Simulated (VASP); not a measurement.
These are PBE GGA, VASP's PBE PAW potentials (set 64) (plane waves; VASP) values and carry that method's errors.

The input files of a VASP run:

### POSCAR
```
Mg16Cl
1.0
  6.4205937559   0.0000000000   0.0000000000
  3.2102963779   5.5603973417   0.0000000000
  0.0000000000   0.0000000000  21.4107702328
Mg Cl
16 1
Direct
 -0.1666670000   0.3333330000   0.3208800000
  0.3333330000   0.3333330000   0.3208800000
 -0.1666670000   0.8333330000   0.3208800000
  0.3333330000   0.8333330000   0.3208800000
  0.0000000000   0.0000000000   0.4402930000
  0.5000000000   0.0000000000   0.4402930000
  0.0000000000   0.5000000000   0.4402930000
  0.5000000000   0.5000000000   0.4402930000
 -0.1666670000   0.3333330000   0.5597070000
  0.3333330000   0.3333330000   0.5597070000
 -0.1666670000   0.8333330000   0.5597070000
  0.3333330000   0.8333330000   0.5597070000
  0.0000000000   0.0000000000   0.6791200000
  0.5000000000   0.0000000000   0.6791200000
  0.0000000000   0.5000000000   0.6791200000
  0.5000000000   0.5000000000   0.6791200000
  0.2500000000   0.0000000000   0.7626630000
```

**INCAR**
```
ALGO = Normal
DIPOL = 0.5 0.5 0.5
EDIFF = 1E-5
EDIFFG = -0.03
ENCUT = 400
GGA = PE
IBRION = 2
IDIPOL = 3
ISIF = 2
ISMEAR = 1
LASPH = T
LCHARG = F
LDIPOL = T
LREAL = F
LWAVE = T
NELM = 100
NELMIN = 4
NSW = 50
PREC = Normal
SIGMA = 0.1
SYSTEM = Mg16Cl
```

File KPOINTS:
```
Automatic mesh
0
Gamma
5 5 1
0 0 0
```

POTCAR, in this order: Mg Cl (PBE.64 set). Program: vasp_std.

What VASP printed:

### OUTCAR
```
 ion  position               nearest neighbor table
   1  0.833  0.333  0.321-   5 3.16   8 3.16   7 3.16   3 3.21   3 3.21   2 3.21   2 3.21   4 3.21
                             4 3.21
   2  0.333  0.333  0.321-   6 3.16   7 3.16   8 3.16   4 3.21   4 3.21   1 3.21   1 3.21   3 3.21
                             3 3.21
   3  0.833  0.833  0.321-   7 3.16   6 3.16   5 3.16   1 3.21   1 3.21   4 3.21   4 3.21   2 3.21
                             2 3.21
   4  0.333  0.833  0.321-   8 3.16   5 3.16   6 3.16   2 3.21   2 3.21   3 3.21   3 3.21   1 3.21
                             1 3.21
   5  0.000  0.000  0.440-   1 3.16   4 3.16   3 3.16   9 3.16  12 3.16  11 3.16   7 3.21   7 3.21
                             6 3.21   6 3.21   8 3.21   8 3.21
   6  0.500  0.000  0.440-   2 3.16   3 3.16   4 3.16  10 3.16  11 3.16  12 3.16   8 3.21   8 3.21
                             5 3.21   5 3.21   7 3.21   7 3.21
   7  0.000  0.500  0.440-   3 3.16   2 3.16   1 3.16  11 3.16  10 3.16   9 3.16   5 3.21   5 3.21
                             8 3.21   8 3.21   6 3.21   6 3.21
   8  0.500  0.500  0.440-   4 3.16   1 3.16   2 3.16  12 3.16   9 3.16  10 3.16   6 3.21   6 3.21
                             7 3.21   7 3.21   5 3.21   5 3.21
   9  0.833  0.333  0.560-  13 3.16  16 3.16  15 3.16   5 3.16   8 3.16   7 3.16  11 3.21  11 3.21
                            10 3.21  10 3.21  12 3.21  12 3.21
  10  0.333  0.333  0.560-  14 3.16  15 3.16  16 3.16   6 3.16   7 3.16   8 3.16  12 3.21  12 3.21
                             9 3.21   9 3.21  11 3.21  11 3.21
  11  0.833  0.833  0.560-  15 3.16  14 3.16  13 3.16   7 3.16   6 3.16   5 3.16   9 3.21   9 3.21
                            12 3.21  12 3.21  10 3.21  10 3.21
  12  0.333  0.833  0.560-  16 3.16  13 3.16  14 3.16   8 3.16   5 3.16   6 3.16  10 3.21  10 3.21
                            11 3.21  11 3.21   9 3.21   9 3.21
  13  0.000  0.000  0.679-  17 2.40   9 3.16  12 3.16  11 3.16  15 3.21  15 3.21  14 3.21  14 3.21
                            16 3.21  16 3.21
  14  0.500  0.000  0.679-  17 2.40  10 3.16  11 3.16  12 3.16  16 3.21  16 3.21  13 3.21  13 3.21
                            15 3.21  15 3.21
  15  0.000  0.500  0.679-  11 3.16  10 3.16   9 3.16  13 3.21  13 3.21  16 3.21  16 3.21  14 3.21
                            14 3.21
  16  0.500  0.500  0.679-  12 3.16   9 3.16  10 3.16  14 3.21  14 3.21  15 3.21  15 3.21  13 3.21
                            13 3.21
  17  0.250  0.000  0.763-  13 2.40  14 2.40
  LATTYP: Found a hexagonal cell.
 ALAT       =     6.4205935420
 C/A-ratio  =     3.3347026397
 Subroutine PRICEL returns:
 Original cell was already a primitive cell.
 Subroutine GETGRP returns: Found  2 space group operations
...
```

**OSZICAR**
```
...
DAV:   5    -0.259006133336E+02    0.72326E-03   -0.38850E-03   604   0.268E-01    0.120E-01
DAV:   6    -0.259005817830E+02    0.31551E-04   -0.10452E-03   640   0.137E-01    0.494E-02
DAV:   7    -0.259005465547E+02    0.35228E-04   -0.21013E-04   652   0.656E-02    0.348E-02
DAV:   8    -0.259005752630E+02   -0.28708E-04   -0.10334E-04   604   0.451E-02    0.243E-02
DAV:   9    -0.259005995521E+02   -0.24289E-04   -0.31359E-05   516   0.222E-02    0.182E-02
DAV:  10    -0.259006254618E+02   -0.25910E-04   -0.99115E-06   340   0.140E-02    0.964E-03
DAV:  11    -0.259006450971E+02   -0.19635E-04   -0.94378E-06   320   0.136E-02    0.359E-03
DAV:  12    -0.259006873268E+02   -0.42230E-04   -0.17214E-05   472   0.143E-02    0.473E-03
DAV:  13    -0.259006930231E+02   -0.56963E-05   -0.18496E-06   280   0.586E-03
   3 F= -.25900693E+02 E0= -.25904557E+02  d E =-.620656E-01
       N       E                     dE             d eps       ncg     rms          rms(c)
DAV:   1    -0.259183584757E+02   -0.17671E-01   -0.74108E-02   520   0.124E+00    0.691E-02
DAV:   2    -0.259185578050E+02   -0.19933E-03   -0.30977E-03   696   0.254E-01    0.340E-02
DAV:   3    -0.259185807173E+02   -0.22912E-04   -0.33845E-04   660   0.813E-02    0.306E-02
DAV:   4    -0.259185647922E+02    0.15925E-04   -0.27331E-04   596   0.658E-02    0.260E-02
DAV:   5    -0.259185569879E+02    0.78044E-05   -0.57305E-05   540   0.334E-02
   4 F= -.25918557E+02 E0= -.25922506E+02  d E =-.178640E-01
       N       E                     dE             d eps       ncg     rms          rms(c)
DAV:   1    -0.259506958115E+02   -0.32131E-01   -0.66020E-01   512   0.369E+00    0.212E-01
DAV:   2    -0.259526171891E+02   -0.19214E-02   -0.28042E-02   688   0.767E-01    0.105E-01
DAV:   3    -0.259529762753E+02   -0.35909E-03   -0.50561E-03   632   0.292E-01    0.904E-02
DAV:   4    -0.259526031999E+02    0.37308E-03   -0.37932E-03   588   0.234E-01    0.760E-02
DAV:   5    -0.259525280639E+02    0.75136E-04   -0.53255E-04   692   0.989E-02    0.500E-02
DAV:   6    -0.259525322144E+02   -0.41505E-05   -0.31535E-04   600   0.721E-02    0.226E-02
DAV:   7    -0.259525300157E+02    0.21987E-05   -0.11914E-05   356   0.185E-02
   5 F= -.25952530E+02 E0= -.25953491E+02  d E =-.518370E-01
       N       E                     dE             d eps       ncg     rms          rms(c)
DAV:   1    -0.259380804214E+02    0.14452E-01   -0.26142E+00   512   0.734E+00    0.423E-01
DAV:   2    -0.259452592428E+02   -0.71788E-02   -0.11222E-01   656   0.152E+00    0.220E-01
DAV:   3    -0.259470292901E+02   -0.17700E-02   -0.26354E-02   644   0.622E-01    0.180E-01
DAV:   4    -0.259450333882E+02    0.19959E-02   -0.19764E-02   592   0.496E-01    0.152E-01
DAV:   5    -0.259448606859E+02    0.17270E-03   -0.24801E-03   644   0.208E-01    0.820E-02
DAV:   6    -0.259449210033E+02   -0.60317E-04   -0.68001E-04   656   0.113E-01    0.312E-02
DAV:   7    -0.259449220936E+02   -0.10903E-05   -0.46548E-05   624   0.301E-02
   6 F= -.25944922E+02 E0= -.25944679E+02  d E =-.442291E-01
       N       E                     dE             d eps       ncg     rms          rms(c)
DAV:   1    -0.259585310982E+02   -0.13610E-01   -0.87029E-01   504   0.427E+00    0.225E-01
DAV:   2    -0.259609282516E+02   -0.23972E-02   -0.34964E-02   672   0.875E-01    0.116E-01
DAV:   3    -0.259618097404E+02   -0.88149E-03   -0.10728E-02   636   0.395E-01    0.993E-02
DAV:   4    -0.259608536019E+02    0.95614E-03   -0.64975E-03   572   0.295E-01    0.772E-02
DAV:   5    -0.259608982584E+02   -0.44656E-04   -0.72060E-04   644   0.115E-01    0.460E-02
DAV:   6    -0.259609464062E+02   -0.48148E-04   -0.14973E-04   636   0.550E-02    0.136E-02
DAV:   7    -0.259609510842E+02   -0.46780E-05   -0.71276E-06   376   0.151E-02
   7 F= -.25960951E+02 E0= -.25960802E+02  d E =-.602581E-01
       N       E                     dE             d eps       ncg     rms          rms(c)
DAV:   1    -0.259667941054E+02   -0.58477E-02   -0.11049E+00   508   0.416E+00    0.510E-01
DAV:   2    -0.259745944974E+02   -0.78004E-02   -0.89281E-02   728   0.124E+00    0.179E-01
DAV:   3    -0.259744742584E+02    0.12024E-03   -0.25997E-03   632   0.245E-01    0.171E-01
DAV:   4    -0.259743771051E+02    0.97153E-04   -0.16157E-03   596   0.157E-01    0.139E-01
DAV:   5    -0.259742510355E+02    0.12607E-03   -0.49929E-04   684   0.978E-02    0.903E-02
DAV:   6    -0.259742633668E+02   -0.12331E-04   -0.17658E-04   692   0.509E-02    0.255E-02
DAV:   7    -0.259742653231E+02   -0.19563E-05   -0.14151E-05   344   0.186E-02
   8 F= -.25974265E+02 E0= -.25974195E+02  d E =-.133142E-01
       N       E                     dE             d eps       ncg     rms          rms(c)
DAV:   1    -0.259524102793E+02    0.21853E-01   -0.50997E+00   508   0.895E+00    0.105E+00
DAV:   2    -0.259879215316E+02   -0.35511E-01   -0.40703E-01   732   0.265E+00    0.363E-01
DAV:   3    -0.259872668281E+02    0.65470E-03   -0.11331E-02   628   0.517E-01    0.349E-01
DAV:   4    -0.259870131325E+02    0.25370E-03   -0.80874E-03   580   0.347E-01    0.282E-01
DAV:   5    -0.259863731979E+02    0.63993E-03   -0.24559E-03   716   0.215E-01    0.187E-01
DAV:   6    -0.259864038860E+02   -0.30688E-04   -0.97943E-04   716   0.121E-01    0.455E-02
DAV:   7    -0.259864209087E+02   -0.17023E-04   -0.10310E-04   608   0.420E-02    0.386E-02
DAV:   8    -0.259864263914E+02   -0.54827E-05   -0.26384E-05   460   0.223E-02
   9 F= -.25986426E+02 E0= -.25986504E+02  d E =-.254753E-01
       N       E                     dE             d eps       ncg     rms          rms(c)
DAV:   1    -0.259717170141E+02    0.14704E-01   -0.33795E+00   508   0.670E+00    0.819E-01
DAV:   2    -0.259919888989E+02   -0.20272E-01   -0.22252E-01   692   0.200E+00    0.229E-01
DAV:   3    -0.259916220324E+02    0.36687E-03   -0.70596E-03   604   0.376E-01    0.217E-01
DAV:   4    -0.259916094026E+02    0.12630E-04   -0.74503E-03   564   0.316E-01    0.162E-01
DAV:   5    -0.259908714053E+02    0.73800E-03   -0.26102E-03   624   0.197E-01    0.987E-02
DAV:   6    -0.259908681599E+02    0.32454E-05   -0.50964E-04   612   0.892E-02    0.352E-02
DAV:   7    -0.259908639347E+02    0.42252E-05   -0.12866E-04   672   0.475E-02    0.199E-02
DAV:   8    -0.259908823320E+02   -0.18397E-04   -0.54230E-05   532   0.324E-02    0.145E-02
DAV:   9    -0.259908824250E+02   -0.93018E-07   -0.91995E-06   300   0.142E-02
  10 F= -.25990882E+02 E0= -.25990690E+02  d E =-.445603E-02
       N       E                     dE             d eps       ncg     rms          rms(c)
DAV:   1    -0.259907090440E+02    0.17329E-03   -0.36849E-02   508   0.699E-01    0.963E-02
DAV:   2    -0.259909348369E+02   -0.22579E-03   -0.24642E-03   728   0.213E-01    0.256E-02
DAV:   3    -0.259909376987E+02   -0.28619E-05   -0.12945E-04   528   0.504E-02    0.224E-02
DAV:   4    -0.259909266923E+02    0.11006E-04   -0.65094E-05   556   0.310E-02    0.163E-02
DAV:   5    -0.259909270754E+02   -0.38308E-06   -0.11894E-05   308   0.159E-02
  11 F= -.25990927E+02 E0= -.25990705E+02  d E =-.450068E-02
       N       E                     dE             d eps       ncg     rms          rms(c)
DAV:   1    -0.259892841934E+02    0.16425E-02   -0.64210E-01   508   0.318E+00    0.369E-01
DAV:   2    -0.259939695771E+02   -0.46854E-02   -0.54023E-02   732   0.976E-01    0.150E-01
DAV:   3    -0.259945312424E+02   -0.56167E-03   -0.11652E-02   596   0.398E-01    0.143E-01
DAV:   4    -0.259935539757E+02    0.97727E-03   -0.47433E-03   644   0.244E-01    0.124E-01
DAV:   5    -0.259935145306E+02    0.39445E-04   -0.38959E-04   608   0.899E-02    0.844E-02
DAV:   6    -0.259935290967E+02   -0.14566E-04   -0.83269E-05   560   0.367E-02    0.297E-02
DAV:   7    -0.259935293916E+02   -0.29493E-06   -0.56899E-05   448   0.303E-02
  12 F= -.25993529E+02 E0= -.25993016E+02  d E =-.260232E-02
```

**OUTCAR**
```
------------------------ aborting loop because EDIFF is reached ----------------------------------------
  FORCE on cell =-STRESS in cart. coord.  units (eV):
  Direction    XX          YY          ZZ          XY          YZ          ZX
  --------------------------------------------------------------------------------------
  Total       -5.9009651     -4.9743974      0.0662904      0.0000004      0.0696266     -0.0000000
  in kB      -12.3685936    -10.4264809      0.1389465      0.0000009      0.1459394     -0.0000000
  external PRESSURE =      -7.5520427 kB  Pullay stress =       0.0000000 kB
  volume of cell :      764.39
      direct lattice vectors                 reciprocal lattice vectors
     6.420593756  0.000000000  0.000000000     0.155748835 -0.089921617  0.000000000
     3.210296378  5.560397342  0.000000000     0.000000000  0.179843263  0.000000000
     0.000000000  0.000000000 21.410770233     0.000000000  0.000000000  0.046705466
 POSITION                                       TOTAL-FORCE (eV/Angst)
 -----------------------------------------------------------------------------------
      6.43380      1.84662      6.70587         0.002346     -0.003911      0.000894
      3.19708      1.84662      6.70587        -0.002346     -0.003911      0.000894
      8.02574      4.62989      6.72211        -0.000000      0.000700     -0.001067
      4.81544      4.64548      6.68966        -0.000000      0.003604      0.005203
      3.22156      5.55631      9.37178         0.001376     -0.001042     -0.005198
      6.40933      5.55631      9.37178        -0.001376     -0.001042     -0.005198
      8.02574      2.78188      9.37229         0.000000     -0.004155     -0.012135
      4.81545      2.77470      9.36946        -0.000000      0.004903     -0.016911
      6.42737      1.84495     12.02721         0.003421      0.001759      0.004239
      3.20352      1.84495     12.02721        -0.003421      0.001759      0.004239
      8.02574      4.65894     11.99601         0.000000     -0.009353      0.007323
      4.81544      4.62582     12.06884        -0.000000      0.002765      0.005139
      6.35994      0.00000     14.71846         0.006164      0.003116      0.025087
      3.27095      0.00000     14.71846        -0.006164      0.003116      0.025087
      8.02574      2.82978     14.60166        -0.000000      0.004037     -0.013696
      4.81545      2.72337     14.60829         0.000000     -0.014452     -0.016600
      1.60515      0.02446     16.54040        -0.000000      0.012105     -0.007300
 -----------------------------------------------------------------------------------
    total drift:                               -0.000222      0.000113      0.003309
  FREE ENERGIE OF THE ION-ELECTRON SYSTEM (eV)
  ---------------------------------------------------
  free  energy   TOTEN  =       -25.9935293916 eV

  energy  without entropy=      -25.9919906515  energy(sigma->0) =      -25.99301648

 reached required accuracy - stopping structural energy minimisation
```
(Selected blocks of OUTCAR.)

CONTCAR:
```
Mg16Cl
   1.00000000000000
     6.4205937558999997    0.0000000000000000    0.0000000000000000
     3.2102963779000002    5.5603973416999999    0.0000000000000000
     0.0000000000000000    0.0000000000000000   21.4107702328000009
  Mg              Cl
    16     1
Direct
     0.8360057462253664    0.3321030406416805    0.3132009574332514
     0.3318902131329625    0.3321030406416805    0.3132009574332514
     0.8336721545031763    0.8326546909936573    0.3139591275307347
     0.3322701712982203    0.8354586574035691    0.3124436391144071
     0.0021221304936441    0.9992655873261171    0.4377132525950661
     0.4986122821802389    0.9992655873261171    0.4377132525950661
     0.9998485739149718    0.5003028521700562    0.4377370161642939
     0.5004944768967827    0.4990110462064349    0.4376051750433531
     0.8351543105333481    0.3318014518705217    0.5617364162194222
     0.3330432375961399    0.3318014518705217    0.5617364162194222
     0.8310597879617048    0.8378794240766003    0.5602791215326576
     0.3340384960301411    0.8319220079397274    0.5636806491473889
     0.9905532811509766    0.0000001200755375    0.6874327192147266
     0.5094465987734859    0.0000001200755375    0.6874327192147266
     0.9955418351771185    0.5089163296457632    0.6819774623653264
     0.5051097533809487    0.4897804932381025    0.6822868769665179
     0.2478009507507995    0.0043980984984009    0.7725272412103916
```

The cell is a thin slab with vacuum, built from Mg (hcp): (001) face, Cl adsorbed at a bridge site between two surface Mg atoms. The relaxation started there and stayed close to it, so this can be a saddle point between hollow sites and needn't be the most stable site.
